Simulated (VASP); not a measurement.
The system is SiP2.

```
Si P
1.0
     5.76667    0.16409   -0.11408
     0.16409    5.60809   -0.02623
    -0.11408   -0.02623    5.73645
Si P
4 8
Direct
  0.00786 0.01867 0.95993
  0.47325 0.53656 0.98466
  0.52003 0.01477 0.51458
  0.97788 0.47093 0.47524
  0.62486 0.90161 0.13667
  0.41905 0.12166 0.86194
  0.87748 0.12194 0.65142
  0.10795 0.87461 0.41937
  0.08450 0.59858 0.91793
  0.89910 0.34446 0.11566
  0.56571 0.58405 0.60804
  0.34658 0.41485 0.43821
```

The cell was built by a generator and needn't be a form met in nature.

* Program: VASP 6.6.1
* Task: relaxation of cell and atoms
* Functional: PBE
* Potentials or basis: VASP PAW PBE potentials, release 64 (Si, P)
* Cutoff: 520 eV
* k mesh: 4 × 4 × 4
* Occupations: gaussian, width 0.15 eV
* Spin: no spin polarisation

At the start: pressure 11.8 GPa; volume 15.44 Å³/atom.

**Question.** Where does the relaxation end?

**Answer.** Over 18 steps the energy falls by 408.2 meV/atom and the volume is 15.77 Å³/atom (+2.1 %); space group Pa-3 (No. 205, to 0.05 Å).

The path:
| step | energy change (eV) | largest force (eV/Å) | pressure (GPa) | volume (Å³) |
| --- | --- | --- | --- | --- |
| 1 | 0.0000 | 7.5609 | 11.82 | 185.29 |
| 2 | -2.2550 | 2.1151 | -9.47 | 217.15 |
| 3 | -3.0828 | 2.5569 | -4.53 | 202.02 |
| 4 | -4.2018 | 1.1959 | -1.16 | 193.24 |
| 5 | -4.3708 | 1.2170 | 1.85 | 188.47 |
| 6 | -4.6907 | 0.7311 | -0.47 | 190.51 |
| 7 | -4.6981 | 0.7098 | -0.74 | 190.85 |
| 8 | -4.8063 | 0.5106 | 0.04 | 189.13 |
| 9 | -4.8159 | 0.4529 | 0.40 | 188.48 |
| 10 | -4.8633 | 0.2016 | 0.02 | 189.03 |
| 11 | -4.8711 | 0.2817 | -0.17 | 189.32 |
| 12 | -4.8899 | 0.1524 | 0.16 | 188.96 |
| 13 | -4.8917 | 0.1360 | 0.31 | 188.80 |
| 14 | -4.8957 | 0.0699 | -0.39 | 189.78 |
| 15 | -4.8960 | 0.0701 | -0.27 | 189.59 |
| 16 | -4.8976 | 0.0613 | 0.10 | 188.98 |
| 17 | -4.8976 | 0.0585 | 0.10 | 189.04 |
| 18 | -4.8980 | 0.0294 | -0.03 | 189.24 |

Final structure:
```
Si P
1.0
     5.74254   -0.00248    0.00136
     0.00534    5.73954   -0.00002
    -0.00039    0.00031    5.74160
Si P
4 8
Direct
  0.99261 0.00053 0.00751
  0.49129 0.49985 0.00684
  0.49293 0.00031 0.50686
  0.99096 0.50041 0.50707
  0.60133 0.89113 0.11615
  0.38353 0.10900 0.89799
  0.88372 0.10908 0.61606
  0.10175 0.89104 0.39788
  0.10040 0.60940 0.89775
  0.88271 0.39151 0.11589
  0.60053 0.60912 0.61577
  0.38250 0.39130 0.39788
```

Cost: the PBE cell relaxation behind this (12 atoms in its input) took 3.8 min of wall time on 2 MPI ranks of Intel Xeon 6975P-C (Granite Rapids). Launch command: `mpirun -np 2 vasp_std > vasp.out`. The host was shared, so the time is rough.
